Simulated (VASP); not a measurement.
Calculation: PBE GGA, VASP's PBE PAW potentials (set 64) (plane waves; VASP 6.6.1).

A VASP calculation is set up with these files.

### POSCAR
```
MnAs
1.0
  1.9072440000  -3.1406900000   0.0000000000
  1.9072440000   3.1406900000   0.0000000000
  0.0000000000   0.0000000000   5.7573900000
Mn As
2 2
Cart
  0.0000000000   0.0000000000   2.8786950000
  0.0000000000   0.0000000000   0.0000000000
  1.9072440000   1.0468987605   1.4393475000
  2.0086864939  -1.0468987605   4.3180425000
```

**INCAR**
```
SYSTEM = MnAs
PREC = Accurate
ENCUT = 400
EDIFF = 1E-6
NELM = 100
ALGO = Normal
LREAL = .FALSE.
LASPH = .TRUE.
ISMEAR = 1
SIGMA = 0.1
GGA = PE
LMAXMIX = 4
ISPIN = 2
MAGMOM = 3.6 3.6 0.0 0.0
LORBIT = 10
LWAVE = .FALSE.
LCHARG = .FALSE.
ISIF = 2
```

File KPOINTS:
```
Automatic mesh
0
Gamma
9 9 5
0 0 0
```

POTCAR, in this order: Mn_pv As (PBE.64 set). Program: vasp_std.

Output

OSZICAR:
```
       N       E                     dE             d eps       ncg     rms          rms(c)
DAV:   1     0.290463870432E+03    0.29046E+03   -0.17416E+04 14448   0.122E+03
DAV:   2    -0.130980922346E+02   -0.30356E+03   -0.29141E+03 13004   0.365E+02
DAV:   3    -0.304711207540E+02   -0.17373E+02   -0.16895E+02 14730   0.933E+01
DAV:   4    -0.308585489932E+02   -0.38743E+00   -0.38530E+00 14086   0.132E+01
DAV:   5    -0.308634994775E+02   -0.49505E-02   -0.49473E-02 14414   0.177E+00    0.170E+01
DAV:   6    -0.317928893142E+02   -0.92939E+00   -0.36959E+01 13438   0.616E+01    0.222E+01
DAV:   7    -0.280009281679E+02    0.37920E+01   -0.15649E+01 13268   0.437E+01    0.559E+00
DAV:   8    -0.281336546495E+02   -0.13273E+00   -0.10390E+00 13560   0.571E+00    0.307E+00
DAV:   9    -0.281239265549E+02    0.97281E-02   -0.19388E-01 13834   0.375E+00    0.140E+00
DAV:  10    -0.281282972407E+02   -0.43707E-02   -0.26616E-02 13440   0.111E+00    0.800E-01
DAV:  11    -0.281311385656E+02   -0.28413E-02   -0.90422E-03 14124   0.832E-01    0.220E-01
DAV:  12    -0.281313989179E+02   -0.26035E-03   -0.10954E-03 15200   0.248E-01    0.603E-02
DAV:  13    -0.281313965331E+02    0.23848E-05   -0.10079E-04 14156   0.723E-02    0.329E-02
DAV:  14    -0.281314064988E+02   -0.99657E-05   -0.28955E-05 13882   0.448E-02    0.917E-03
DAV:  15    -0.281314062022E+02    0.29659E-06   -0.23049E-06 11724   0.911E-03
   1 F= -.28131406E+02 E0= -.28131747E+02  d E =0.102156E-02  mag=     6.3431
```

OUTCAR:
```
------------------------ aborting loop because EDIFF is reached ----------------------------------------
  FORCE on cell =-STRESS in cart. coord.  units (eV):
  Direction    XX          YY          ZZ          XY          YZ          ZX
  --------------------------------------------------------------------------------------
  Total       -2.4283457     -0.7073014     -2.9189253      0.3420528      0.0000000      0.0000000
  in kB      -56.4071456    -16.4296427    -67.8026385      7.9454172      0.0000000      0.0000000
  external PRESSURE =     -46.8798090 kB  Pullay stress =       0.0000000 kB
  volume of cell :       68.97
      direct lattice vectors                 reciprocal lattice vectors
     1.907244000 -3.140690000  0.000000000     0.262158381 -0.159200685  0.000000000
     1.907244000  3.140690000  0.000000000     0.262158381  0.159200685  0.000000000
     0.000000000  0.000000000  5.757390000     0.000000000  0.000000000  0.173689814
 POSITION                                       TOTAL-FORCE (eV/Angst)
 -----------------------------------------------------------------------------------
      0.00000      0.00000      2.87870         0.248611      0.029096     -0.036595
      0.00000      0.00000      0.00000         0.248611      0.029096      0.036595
      1.90724      1.04690      1.43935         0.054096     -0.215008      0.000000
      2.00869     -1.04690      4.31804        -0.551317      0.156815      0.000000
 -----------------------------------------------------------------------------------
    total drift:                               -0.000028     -0.000012     -0.000000
  FREE ENERGIE OF THE ION-ELECTRON SYSTEM (eV)
  ---------------------------------------------------
  free  energy   TOTEN  =       -28.1314062022 eV

  energy  without entropy=      -28.1324277590  energy(sigma->0) =      -28.13174672

 total charge

# of ion       s       p       d       tot
------------------------------------------
    1        0.276   6.232   5.047  11.556
    2        0.276   6.232   5.047  11.556
    3        1.230   1.502   0.047   2.778
    4        1.230   1.503   0.047   2.781
--------------------------------------------------
tot          3.012  15.470  10.189  28.671

 magnetization (x)

# of ion       s       p       d       tot
------------------------------------------
    1        0.037   0.023   3.181   3.241
    2        0.037   0.023   3.181   3.241
    3        0.012  -0.150   0.007  -0.131
    4        0.012  -0.150   0.008  -0.131
--------------------------------------------------
tot          0.097  -0.253   6.377   6.221
```
(Selected blocks of OUTCAR.)

The moments were started parallel, and other spin orders were not tried in this run.

The compound is MnAs in the NiAs type structure. The cell was not relaxed at this level, atoms are displaced from their ideal sites.
